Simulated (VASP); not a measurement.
All values below come from LDA (Ceperley-Alder, Perdew-Zunger), VASP's LDA PAW potentials (set 64) (plane waves; VASP 6.6.1).

Input for VASP

### INCAR
```
PREC=Accurate
LREAL=.FALSE.   # projection in real space or not
SYSTEM=Na2S
LEFG=.TRUE.
ISIF=2
EDIFF=1E-7
LORBIT=11   # lm-projected
ENCUT=520   # plane-wave cut-off (eV)
NELM=100
LASPH=.TRUE.
LWAVE=.FALSE.
ALGO=Normal   # blocked Davidson
LCHARG=.TRUE.
NEDOS=601   # DOS grid
ISMEAR=-5   # tetrahedra, Bloechl
```

### POSCAR
```
Na2S
6.3793630
  0.0000000000   0.5000000030   0.5000000030
  0.5000000030   0.0000000000   0.5000000030
  0.5000000030   0.5000000030   0.0000000000
Na S
2 1
Cart
  0.2500000015   0.2500000015   0.2500000015
  0.7500000045   0.7500000045   0.7500000045
  0.0000000000   0.0000000000   0.0000000000
```

KPOINTS:
```
Automatic mesh
0
Gamma
7 7 7
0 0 0
```

POTCAR, in this order: Na_pv S (LDA.64 set). Program: vasp_std.

Output of the run:

**OSZICAR**
```
       N       E                     dE             d eps       ncg     rms          rms(c)
DAV:   1     0.142985769856E+03    0.14299E+03   -0.10805E+04   560   0.149E+03
DAV:   2    -0.106829880945E+01   -0.14405E+03   -0.14208E+03   620   0.369E+02
DAV:   3    -0.115342257853E+02   -0.10466E+02   -0.10425E+02   674   0.956E+01
DAV:   4    -0.117407264521E+02   -0.20650E+00   -0.20640E+00   680   0.138E+01
DAV:   5    -0.117443252199E+02   -0.35988E-02   -0.35986E-02   740   0.190E+00    0.369E+00
DAV:   6    -0.109902381937E+02    0.75409E+00   -0.16882E+00   640   0.715E+00    0.297E+00
DAV:   7    -0.109219963860E+02    0.68242E-01   -0.18701E-01   680   0.229E+00    0.181E+00
DAV:   8    -0.109125853508E+02    0.94110E-02   -0.12862E-02   626   0.116E+00    0.466E-01
DAV:   9    -0.109124794436E+02    0.10591E-03   -0.51973E-04   722   0.206E-01    0.311E-01
DAV:  10    -0.109127719220E+02   -0.29248E-03   -0.68011E-04   584   0.255E-01    0.134E-01
DAV:  11    -0.109127569149E+02    0.15007E-04   -0.45919E-05   686   0.941E-02    0.360E-02
DAV:  12    -0.109127578621E+02   -0.94718E-06   -0.52500E-06   610   0.372E-02    0.616E-03
DAV:  13    -0.109127577103E+02    0.15177E-06   -0.44403E-07   710   0.660E-03    0.580E-03
DAV:  14    -0.109127576919E+02    0.18436E-07   -0.21634E-07   566   0.259E-03
   1 F= -.10912758E+02 E0= -.10912758E+02  d E =0.000000E+00
```

### OUTCAR
```
------------------------ aborting loop because EDIFF is reached ----------------------------------------
  FORCE on cell =-STRESS in cart. coord.  units (eV):
  Direction    XX          YY          ZZ          XY          YZ          ZX
  --------------------------------------------------------------------------------------
  Total        0.0406902      0.0406902      0.0406902     -0.0000000     -0.0000000      0.0000000
  in kB        1.0044502      1.0044502      1.0044502     -0.0000000     -0.0000000      0.0000000
  external PRESSURE =       1.0044502 kB  Pullay stress =       0.0000000 kB
  volume of cell :       64.90
      direct lattice vectors                 reciprocal lattice vectors
     0.000000000  3.189681519  3.189681519    -0.156755462  0.156755462  0.156755462
     3.189681519  0.000000000  3.189681519     0.156755462 -0.156755462  0.156755462
     3.189681519  3.189681519  0.000000000     0.156755462  0.156755462 -0.156755462
 POSITION                                       TOTAL-FORCE (eV/Angst)
 -----------------------------------------------------------------------------------
      1.59484      1.59484      1.59484        -0.000000     -0.000000      0.000000
      4.78452      4.78452      4.78452         0.000000      0.000000     -0.000000
      0.00000      0.00000      0.00000        -0.000000      0.000000     -0.000000
 -----------------------------------------------------------------------------------
    total drift:                                0.000000      0.000000      0.000000
  FREE ENERGIE OF THE ION-ELECTRON SYSTEM (eV)
  ---------------------------------------------------
  free  energy   TOTEN  =       -10.9127576919 eV

  energy  without entropy=      -10.9127576919  energy(sigma->0) =      -10.91275769

 total charge

# of ion       s       p       d       tot
------------------------------------------
    1        0.077   5.995   0.000   6.071
    2        0.077   5.995   0.000   6.071
    3        1.311   2.436   0.000   3.747
--------------------------------------------------
tot          1.464  14.426   0.000  15.890

 Electric field gradients after diagonalization (V/A^2)
 (convention: |V_zz| > |V_xx| > |V_yy|)
----------------------------------------------------------------------
 ion       V_xx      V_yy      V_zz     asymmetry (V_yy - V_xx)/ V_zz
----------------------------------------------------------------------
   1       0.002     0.002    -0.004       0.000
   2       0.002     0.002    -0.004       0.000
   3      -0.000    -0.000     0.001       0.000
```
(Selected blocks of OUTCAR.)

The compound is Na2S in the antifluorite structure. It was relaxed first, which changed the volume by -7 %.
